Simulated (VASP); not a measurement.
# LiInPt2 in VASP: further runs

The runs below take LiInPt2 through single point, molecular dynamics, with PBE.

All numbers are computed with VASP 6.6.1; they aren't measurements. Logs are shortened: lines on timing, memory, paths and dates and some standing lists are left out, and cuts for length are marked.

## 1. Starting point

The cell holds a slab with vacuum, 4 atoms: a = 4.450 Å, b = 4.506 Å, c = 15.552 Å, α = 90.00°, β = 90.00°, γ = 61.32°.

The cell was built by a generator and needn't be a form met in nature.

## 2. Single point, PBE

The input, INCAR:

```
SYSTEM = LiInPt2
ALGO = Fast
EDIFF = 1E-6
ENCUT = 520
GGA = PE
ISIF = 2
ISMEAR = 1
LASPH = .True.
LCHARG = .False.
LREAL = .False.
LWAVE = .False.
NBANDS = 26
NELM = 100
PREC = Accurate
SIGMA = 0.062
```

The input, KPOINTS:

```
k-points
0
Gamma
  4 4 1
  0 0 0
```

The input, POSCAR:

```
LiInPt2
1.0
    4.4495140000      0.0000000000      0.0000000000
    2.1620600000      3.9531460000      0.0000000000
    0.0000000000      0.0000000000     15.5519840000
Pt Li In
2 1 1
Direct
    0.5990457531      0.5451192544      0.1968762957
    0.9074847062      0.8754553968      0.0890384789
    0.5430051059      0.5268087746      0.0180110782
    0.2358966205      0.2003250070      0.1331970249
```

Potentials or basis: VASP PAW PBE potentials, release 64 (Pt, Li_sv, In_d).

Run with:

```console
$ cat potpaw_PBE.64/Pt/POTCAR potpaw_PBE.64/Li_sv/POTCAR potpaw_PBE.64/In_d/POTCAR > POTCAR
$ mpirun -np 1 vasp_std > vasp.out
```

OUTCAR:

```text
SYSTEM = LiInPt2
   EDIFF = 1E-6
   ENCUT = 520
   GGA = PE
   ISIF = 2
   ISMEAR = 1
   LASPH = .True.
   LREAL = .False.
   NELM = 100
   PREC = Accurate

 ion  position               nearest neighbor table
   1  0.599  0.545  0.197-   4 2.68   4 2.78   3 2.80   4 2.90   2 2.98   2 3.13   2 3.18
   2  0.907  0.875  0.089-   4 2.61   4 2.71   3 2.72   4 2.76   3 2.81   3 2.96   1 2.98   1 3.13
                             1 3.18
   3  0.543  0.527  0.018-   2 2.72   1 2.80   2 2.81   2 2.96   4 3.03   4 3.21   4 3.24
   4  0.236  0.200  0.133-   2 2.61   1 2.68   2 2.71   2 2.76   1 2.78   1 2.90   3 3.03   3 3.21
                             3 3.24

  LATTYP: Found a simple monoclinic cell.
 ALAT       =     4.4495140000
 B/A-ratio  =     3.4952095892
 C/A-ratio  =     1.0126407706
 COS(beta)  =    -0.4798436541

  Lattice vectors:

 A1 = (   4.4495140000,   0.0000000000,   0.0000000000)
 A2 = (   0.0000000000,   0.0000000000,  15.5519840000)
 A3 = (  -2.1620600000,  -3.9531460000,   0.0000000000)

Analysis of symmetry for initial positions (statically):
=====================================================================
 Subroutine PRICEL returns:
 Original cell was already a primitive cell.

 Routine SETGRP: Setting up the symmetry group for a
 simple monoclinic supercell.

 Subroutine GETGRP returns: Found  1 space group operations
 (whereof  1 operations were pure point group operations)
 out of a pool of  4 trial point group operations.

The static configuration has the point symmetry C_1 .

Analysis of symmetry for dynamics (positions and initial velocities):
=====================================================================
 Subroutine PRICEL returns:
 Original cell was already a primitive cell.

 Routine SETGRP: Setting up the symmetry group for a
 simple monoclinic supercell.

 Subroutine GETGRP returns: Found  1 space group operations
 (whereof  1 operations were pure point group operations)
 out of a pool of  4 trial point group operations.

The dynamic configuration has the point symmetry C_1 .

 Subroutine INISYM returns: Found  1 space group operations
 (whereof  1 operations are pure point group operations),
 and found     1 'primitive' translations

----------------------------------------------------------------------------------------

                                     Primitive cell

  volume of cell :     273.5528

  direct lattice vectors                    reciprocal lattice vectors
     4.449514000  0.000000000  0.000000000     0.224743646 -0.122917101  0.000000000
     2.162060000  3.953146000  0.000000000     0.000000000  0.252963083  0.000000000
     0.000000000  0.000000000 15.551984000     0.000000000  0.000000000  0.064300478

  length of vectors
     4.449514000  4.505759286 15.551984000     0.256160731  0.252963083  0.064300478

  position of ions in fractional coordinates (direct lattice)
     0.599045753  0.545119254  0.196876296
     0.907484706  0.875455397  0.089038479
     0.543005106  0.526808775  0.018011078
     0.235896621  0.200325007  0.133197025

  ion indices of the primitive-cell ions
   primitive index   ion index
                 1           1
                 2           2
                 3           3
                 4           4

----------------------------------------------------------------------------------------

 KPOINTS: k-points

Automatic generation of k-mesh.
 Grid dimensions read from file:
 generate k-points for:    4    4    1

 Generating k-lattice:

  Cartesian coordinates                     Fractional coordinates (reciprocal lattice)
     0.056185912 -0.030729275  0.000000000     0.250000000  0.000000000  0.000000000
     0.000000000  0.063240771  0.000000000     0.000000000  0.250000000  0.000000000
     0.000000000  0.000000000  0.064300478     0.000000000  0.000000000  1.000000000

  Length of vectors
     0.064040183  0.063240771  0.064300478

  Shift w.r.t. Gamma in fractional coordinates (k-lattice)
     0.000000000  0.000000000  0.000000000

 Subroutine IBZKPT returns following result:
 ===========================================

 Found     10 irreducible k-points:

 Following reciprocal coordinates:
            Coordinates               Weight
  0.000000  0.000000  0.000000      1.000000
  0.250000 -0.000000  0.000000      2.000000
  0.500000 -0.000000  0.000000      1.000000
  0.000000  0.250000  0.000000      2.000000
  0.250000  0.250000  0.000000      2.000000
  0.500000  0.250000  0.000000      2.000000
 -0.250000  0.250000  0.000000      2.000000
  0.000000  0.500000  0.000000      1.000000
  0.250000  0.500000  0.000000      2.000000
  0.500000  0.500000  0.000000      1.000000
   k-points           NKPTS =     10   k-points in BZ     NKDIM =     10   number of bands    NBANDS=     26
   number of dos      NEDOS =    301   number of ions     NIONS =      4
   total plane-waves  NPLWV = 155520
   dimension x,y,z NGX =    36 NGY =   36 NGZ =  120
   dimension x,y,z NGXF=    72 NGYF=   72 NGZF=  240
   ions per type =               2   1   1
   NGX,Y,Z   is equivalent  to a cutoff of  13.45, 13.28, 12.83 a.u.
   NGXF,Y,Z  is equivalent  to a cutoff of  26.90, 26.57, 25.66 a.u.
 SYSTEM =  LiInPt2
   PREC   = accura    normal or accurate (medium, high low for compatibility)
   ISTART =      0    job   : 0-new  1-cont  2-samecut
   ICHARG =      2    charge: 1-file 2-atom 10-const
   ISPIN  =      1    spin polarized calculation?
   LNONCOLLINEAR =      F non collinear calculations
   LSORBIT =      F    spin-orbit coupling
   LASPH  =      T    aspherical Exc in radial PAW
   ENCUT  =  520.0 eV  38.22 Ry    6.18 a.u.   8.27  8.38 28.92*2*pi/ulx,y,z
   NELM   =    100;   NELMIN=  2; NELMDL= -5     # of ELM steps
   EDIFF  = 0.1E-05   stopping-criterion for ELM
   LREAL  =      F    real-space projection
[... 7 lines left out ...]
   TEBEG  =    0.0;   TEEND  =   0.0 temperature during run
   PSTRESS=    0.0 pullay stress
   NELECT =      36.0000    total number of electrons
   NUPDOWN=      -1.0000    fix difference up-down
   EMIN   =  10.00;   EMAX   =-10.00  energy-range for DOS
   EFERMI =   0.00;   METHOD = LEGACY
   ISMEAR =     1;   SIGMA  =   0.06  broadening in eV -4-tet -1-fermi 0-gaus
   EFERMI_NEDOS =   21; number of points for ismear=-14 and -15
   IALGO  =     68    algorithm
   IMIX   =      4    mixing-type and parameters
     AMIX     =   0.40;   BMIX     =  1.00
     AMIX_MAG =   1.60;   BMIX_MAG =  1.00
  volume/ion in A,a.u.               =      68.39       461.51
  Fermi-wavevector in a.u.,A,eV,Ry     =   0.832713  1.573599  9.434425  0.693411
  Thomas-Fermi vector in A             =   1.945815
   LORBIT       =      0    0 simple, 1 ext, 2 COOP (PROOUT), +10 PAW based schemes
   GGA     = PE    functional components
   LHFCALC =     F    Hartree Fock is set to
   AEXX    =    0.0000 exact exchange contribution
   IVDW    =     0    specifies the selected vdW correction
   LEPSILON=     F    determine dielectric tensor
   LRPA    =     F    only Hartree local field effects (RPA)
 non-spin polarized calculation
 RMM-DIIS sequential band-by-band and
 Methfessel and Paxton  Order N= 1 SIGMA  =   0.06
  energy-cutoff  :      520.00
  volume of cell :      273.55
 maximum number of plane-waves:      7385
 NGX is ok and might be reduce to    36
   NGX = 17   NGY = 17   NGZ = 57

 number of electron      36.0000000 magnetization

 Free energy of the ion-electron system (eV)
  ---------------------------------------------------
  ext. energy  EPLUGINS =         0.00000000
  ---------------------------------------------------
  free energy    TOTEN  =       -16.04323337 eV

  energy without entropy =      -16.04523295  energy(sigma->0) =      -16.04389990

 E-fermi :  -1.5671     XC(G=0):  -3.9566

 val. band max:       -1.6045676972   @ k =   0.2500   0.2500   0.0000
 cond. band min:      -1.1293271445   @ k =  -0.2500   0.2500   0.0000
 fundamental gap:      0.4752405527
 Fermi energy:        -1.5671399942

 k-point     1 :       0.0000    0.0000    0.0000
  band No.  band energies     occupation
      1     -47.6502      2.00000
      2     -15.3110      2.00000
      3     -15.3077      2.00000
      4     -15.2858      2.00000
      5     -15.2408      2.00000
      6     -15.2246      2.00000
[... 18 lines left out ...]
     25       4.5087      0.00000
     26       4.9292      0.00000

 k-point     2 :       0.2500   -0.0000    0.0000
  band No.  band energies     occupation
      1     -47.6502      2.00000
      2     -15.3326      2.00000
      3     -15.3040      2.00000
      4     -15.2851      2.00000
      5     -15.2384      2.00000
      6     -15.2196      2.00000
[... 18 lines left out ...]
     25       4.5164      0.00000
     26       5.6915      0.00000

 k-point     3 :       0.5000   -0.0000    0.0000
  band No.  band energies     occupation
      1     -47.6501      2.00000
      2     -15.3558      2.00000
      3     -15.3032      2.00000
      4     -15.2807      2.00000
      5     -15.2384      2.00000
      6     -15.2121      2.00000
[... 18 lines left out ...]
     25       5.1258      0.00000
     26       5.5550      0.00000

 k-point     4 :       0.0000    0.2500    0.0000
  band No.  band energies     occupation
      1     -47.6502      2.00000
      2     -15.3261      2.00000
      3     -15.3115      2.00000
      4     -15.2835      2.00000
      5     -15.2377      2.00000
      6     -15.2212      2.00000
[... 18 lines left out ...]
     25       4.5382      0.00000
     26       5.8557      0.00000

 k-point     5 :       0.2500    0.2500    0.0000
  band No.  band energies     occupation
      1     -47.6502      2.00000
      2     -15.3287      2.00000
      3     -15.3035      2.00000
      4     -15.2865      2.00000
      5     -15.2427      2.00000
      6     -15.2139      2.00000
[... 18 lines left out ...]
     25       4.4790      0.00000
     26       5.6098      0.00000

 k-point     6 :       0.5000    0.2500    0.0000
  band No.  band energies     occupation
      1     -47.6501      2.00000
      2     -15.3449      2.00000
      3     -15.3088      2.00000
      4     -15.2835      2.00000
      5     -15.2403      2.00000
      6     -15.2093      2.00000
[... 18 lines left out ...]
     25       4.9738      0.00000
     26       5.2504      0.00000

 k-point     7 :      -0.2500    0.2500    0.0000
  band No.  band energies     occupation
      1     -47.6501      2.00000
      2     -15.3400      2.00000
      3     -15.3204      2.00000
      4     -15.2796      2.00000
      5     -15.2334      2.00000
      6     -15.2182      2.00000
[... 18 lines left out ...]
     25       4.8186      0.00000
     26       5.1873      0.00000

 k-point     8 :       0.0000    0.5000    0.0000
  band No.  band energies     occupation
      1     -47.6501      2.00000
      2     -15.3471      2.00000
      3     -15.3135      2.00000
      4     -15.2779      2.00000
      5     -15.2369      2.00000
      6     -15.2155      2.00000
[... 18 lines left out ...]
     25       5.0889      0.00000
     26       5.4905      0.00000

 k-point     9 :       0.2500    0.5000    0.0000
  band No.  band energies     occupation
      1     -47.6501      2.00000
      2     -15.3329      2.00000
      3     -15.3235      2.00000
      4     -15.2803      2.00000
      5     -15.2394      2.00000
      6     -15.2112      2.00000
[... 18 lines left out ...]
     25       4.9066      0.00000
     26       5.1466      0.00000

 k-point    10 :       0.5000    0.5000    0.0000
  band No.  band energies     occupation
      1     -47.6501      2.00000
      2     -15.3499      2.00000
      3     -15.3023      2.00000
      4     -15.2812      2.00000
      5     -15.2448      2.00000
      6     -15.2037      2.00000
[... 18 lines left out ...]
     25       5.0804      0.00000
     26       5.4385      0.00000

------------------------ aborting loop because EDIFF is reached ----------------------------------------

  FORCE on cell =-STRESS in cart. coord.  units (eV):
  Direction    XX          YY          ZZ          XY          YZ          ZX
  --------------------------------------------------------------------------------------
  -------------------------------------------------------------------------------------
  Total       -2.1775071     -2.8089299     -2.4410665     -0.1941632      0.2656645     -0.4564882
  in kB      -12.7534868    -16.4516801    -14.2971332     -1.1371984      1.5559757     -2.6736155
  external PRESSURE =     -14.5007667 kB  Pullay stress =       0.0000000 kB

 VOLUME and BASIS-vectors are now :
 -----------------------------------------------------------------------------
  energy-cutoff  :      520.00
  volume of cell :      273.55
      direct lattice vectors                 reciprocal lattice vectors
     4.449514000  0.000000000  0.000000000     0.224743646 -0.122917101  0.000000000
     2.162060000  3.953146000  0.000000000     0.000000000  0.252963083  0.000000000
     0.000000000  0.000000000 15.551984000     0.000000000  0.000000000  0.064300478

 POSITION                                       TOTAL-FORCE (eV/Angst)
 -----------------------------------------------------------------------------------
      3.84404      2.15494      3.06182        -0.473913      0.042866     -1.357187
      5.93065      3.46080      1.38472        -0.413153     -0.367953      0.737967
      3.55510      2.08255      0.28011         0.151445      0.016431      0.290761
      1.48274      0.79191      2.07148         0.735621      0.308656      0.328459
 -----------------------------------------------------------------------------------
    total drift:                               -0.000478      0.000206      0.000387

  FREE ENERGIE OF THE ION-ELECTRON SYSTEM (eV)
  ---------------------------------------------------
  free  energy   TOTEN  =       -16.0432333733 eV

  energy  without entropy=      -16.0452329499  energy(sigma->0) =      -16.04389990
```

Run time: 4.2 min. Hardware: 1 thread of Intel Xeon Platinum 8488C (Sapphire Rapids), shared host; peak memory 0.42 GiB.

What came out:

- Free energy: -16.0432 eV
- Largest force: 1.438 eV/Å
- Band gap on the k mesh: 0.48 eV, indirect (least direct gap 0.51 eV)

Forces in eV/Å, atoms in the order of the input:
```
Pt  -0.474  0.043 -1.357
Pt  -0.413 -0.368  0.738
Li   0.151  0.016  0.291
In   0.736  0.309  0.328
```

Levels at points of the mesh, in eV from the valence-band top:
```
           k point  band 14  band 15  band 16  band 17  band 18  band 19  band 20  band 21  band 22  band 23
(0.00, 0.00, 0.00)    -0.85    -0.83    -0.60    -0.54    -0.44     2.39     4.15     4.68     4.89     5.39
(0.50, 0.00, 0.00)    -1.36    -1.12    -0.79    -0.67    -0.53     1.13     1.92     2.09     4.28     5.30
(0.00, 0.50, 0.00)    -1.35    -1.02    -0.82    -0.67    -0.50     1.14     1.87     2.21     4.22     5.32
(0.50, 0.50, 0.00)    -1.32    -0.95    -0.80    -0.63    -0.57     1.40     1.83     1.95     4.38     5.29
```

Caveat: the cutoff is under 1.25 times the usual one of these potentials, so pressure, stress and relaxed cells hold a basis-set (Pulay) error; spin-orbit coupling is left out, which moves the levels of the heavy elements. PBE gaps usually lie below the measured ones, often by a third to a half.

[end of part 1 of 2]
